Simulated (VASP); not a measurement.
Method: r2SCAN meta-GGA, VASP's PBE PAW potentials (set 64) (plane waves; VASP).

A VASP calculation is set up with these files.

**POSCAR**
```
MgSe
1
    0.0000000000     2.7337250000     2.7337250000
    2.7337250000     0.0000000000     2.7337250000
    2.7337250000     2.7337250000     0.0000000000
Mg Se
1 1
Direct
  0.0000000000   0.0000000000   0.0000000000
  0.5000000000   0.5000000000   0.5000000000
```

INCAR:
```
ISMEAR = 0   ! Gaussian
ENCUT = 400   ! plane-wave cut-off (eV)
LCHARG = .FALSE.
ALGO = Normal   ! blocked Davidson
LASPH = .TRUE.   ! aspherical one-centre terms
SIGMA = 0.05   ! width (eV)
PREC = Accurate
EDIFFG = -0.01
IBRION = 2
NSW = 60
LREAL = .FALSE.   ! projection in real space or not
LMIXTAU = .TRUE.
METAGGA = R2SCAN
LWAVE = .FALSE.
SYSTEM = MgSe
ISIF = 3   ! ions, shape and volume
EDIFF = 1E-6
LMAXMIX = 4
NELM = 100
```

**KPOINTS**
```
kpoints
0
gamma
 8 8 8
0 0 0
```

POTCAR, in this order: Mg Se (PBE.64 set). Program: vasp_std.

The run wrote:

File OSZICAR:
```
       N       E                     dE             d eps       ncg     rms          rms(c)
DAV:   1     0.926804477215E+01    0.92680E+01   -0.32854E+03   480   0.671E+02
DAV:   2    -0.217961094561E+02   -0.31064E+02   -0.28894E+02   688   0.980E+01
DAV:   3    -0.227233003528E+02   -0.92719E+00   -0.92719E+00   520   0.242E+01
DAV:   4    -0.227263958493E+02   -0.30955E-02   -0.30955E-02   752   0.160E+00
DAV:   5    -0.227264013303E+02   -0.54809E-05   -0.54811E-05   544   0.436E-02    0.340E+00
DAV:   6    -0.213440989360E+02    0.13823E+01   -0.10022E+00   544   0.679E+00    0.253E+00
DAV:   7    -0.211597139754E+02    0.18438E+00   -0.43896E-01   464   0.356E+00    0.777E-01
DAV:   8    -0.213289041687E+02   -0.16919E+00   -0.24343E-01   536   0.398E+00    0.652E-01
DAV:   9    -0.213138207364E+02    0.15083E-01   -0.52529E-02   488   0.210E+00    0.162E-01
DAV:  10    -0.213135174212E+02    0.30332E-03   -0.19302E-04   688   0.144E-01    0.167E-01
DAV:  11    -0.213712135168E+02   -0.57696E-01   -0.19695E-02   496   0.128E+00    0.142E-01
DAV:  12    -0.213768163302E+02   -0.56028E-02   -0.48981E-03   576   0.850E-01    0.130E-01
DAV:  13    -0.213779875552E+02   -0.11712E-02   -0.91069E-04   464   0.230E-01    0.174E-01
DAV:  14    -0.213779521992E+02    0.35356E-04   -0.43082E-04   472   0.169E-01    0.179E-01
DAV:  15    -0.213780023830E+02   -0.50184E-04   -0.26295E-05   528   0.566E-02    0.174E-01
DAV:  16    -0.213779991051E+02    0.32779E-05   -0.69169E-07   608   0.118E-02    0.170E-01
DAV:  17    -0.213780215957E+02   -0.22491E-04   -0.82677E-06   480   0.391E-02    0.153E-01
DAV:  18    -0.213780215258E+02    0.69845E-07   -0.15298E-06   480   0.158E-02
   1 F= -.21378022E+02 E0= -.21378022E+02  d E =-.213780E+02
       N       E                     dE             d eps       ncg     rms          rms(c)
DAV:   1    -0.213790044721E+02   -0.98288E-03   -0.26076E-02   544   0.102E+00    0.181E-01
DAV:   2    -0.213779180770E+02    0.10864E-02   -0.30664E-03   504   0.321E-01    0.809E-02
DAV:   3    -0.213778648051E+02    0.53272E-04   -0.91364E-04   496   0.215E-01    0.746E-02
DAV:   4    -0.213778864820E+02   -0.21677E-04   -0.19404E-05   552   0.535E-02    0.594E-02
DAV:   5    -0.213778759466E+02    0.10535E-04   -0.14607E-05   472   0.589E-02    0.105E-02
DAV:   6    -0.213778748119E+02    0.11347E-05   -0.28308E-05   464   0.779E-02    0.441E-03
DAV:   7    -0.213778876840E+02   -0.12872E-04   -0.41174E-06   480   0.212E-02    0.285E-03
DAV:   8    -0.213778903000E+02   -0.26161E-05   -0.56495E-07   400   0.111E-02    0.705E-04
DAV:   9    -0.213778905347E+02   -0.23471E-06   -0.50175E-08   232   0.292E-03
   2 F= -.21377891E+02 E0= -.21377891E+02  d E =0.130991E-03
       N       E                     dE             d eps       ncg     rms          rms(c)
DAV:   1    -0.213785211674E+02   -0.63087E-03   -0.10813E-02   544   0.649E-01    0.130E-01
DAV:   2    -0.213781433171E+02    0.37785E-03   -0.97659E-04   512   0.184E-01    0.482E-02
DAV:   3    -0.213781186102E+02    0.24707E-04   -0.29683E-04   496   0.114E-01    0.309E-02
DAV:   4    -0.213781111228E+02    0.74874E-05   -0.33063E-06   608   0.184E-02    0.262E-02
DAV:   5    -0.213781304097E+02   -0.19287E-04   -0.39465E-06   472   0.268E-02    0.621E-03
DAV:   6    -0.213781015457E+02    0.28864E-04   -0.49219E-06   464   0.321E-02    0.168E-03
DAV:   7    -0.213781032879E+02   -0.17421E-05   -0.62331E-08   232   0.252E-03    0.153E-03
DAV:   8    -0.213781072312E+02   -0.39433E-05   -0.24982E-07   232   0.662E-03    0.454E-04
DAV:   9    -0.213781095821E+02   -0.23509E-05   -0.56316E-08   232   0.257E-03    0.268E-04
DAV:  10    -0.213781095759E+02    0.62698E-08   -0.18188E-09   232   0.467E-04
   3 F= -.21378110E+02 E0= -.21378110E+02  d E =-.880501E-04
```

File OUTCAR:
```
------------------------ aborting loop because EDIFF is reached ----------------------------------------
  FORCE on cell =-STRESS in cart. coord.  units (eV):
  Direction    XX          YY          ZZ          XY          YZ          ZX
  --------------------------------------------------------------------------------------
  Total        0.0071974      0.0071974      0.0071974     -0.0000000     -0.0000000      0.0000000
  in kB        0.2829726      0.2829726      0.2829726     -0.0000000     -0.0000000      0.0000000
  external PRESSURE =       0.2829726 kB  Pullay stress =       0.0000000 kB
  volume of cell :       40.75
      direct lattice vectors                 reciprocal lattice vectors
    -0.000000000  2.731304468  2.731304468    -0.183062711  0.183062711  0.183062711
     2.731304468  0.000000000  2.731304468     0.183062711 -0.183062711  0.183062711
     2.731304468  2.731304468  0.000000000     0.183062711  0.183062711 -0.183062711
 POSITION                                       TOTAL-FORCE (eV/Angst)
 -----------------------------------------------------------------------------------
      0.00000      0.00000      0.00000         0.000000     -0.000000     -0.000000
      2.73130      2.73130      2.73130        -0.000000      0.000000      0.000000
 -----------------------------------------------------------------------------------
    total drift:                                0.000000      0.000000      0.000000
  FREE ENERGIE OF THE ION-ELECTRON SYSTEM (eV)
  ---------------------------------------------------
  free  energy   TOTEN  =       -21.3781095759 eV

  energy  without entropy=      -21.3781095759  energy(sigma->0) =      -21.37810958

 reached required accuracy - stopping structural energy minimisation
```
(Selected blocks of OUTCAR.)

CONTCAR:
```
MgSe
   1.00000000000000
    -0.0000000000000000    2.7313044675554421    2.7313044675554421
     2.7313044675554421    0.0000000000000000    2.7313044675554421
     2.7313044675554421    2.7313044675554421    0.0000000000000000
  Mg              Se
     1     1
Direct
     0.0000000000000000    0.0000000000000000    0.0000000000000000
     0.5000000000000000    0.5000000000000000    0.5000000000000000
```

The structure comes from a computed database's MgSe entry (Fm-3m); how it stands against other phases isn't given here. This run relaxes it. Symmetry was kept, so distortions that lower it aren't found.
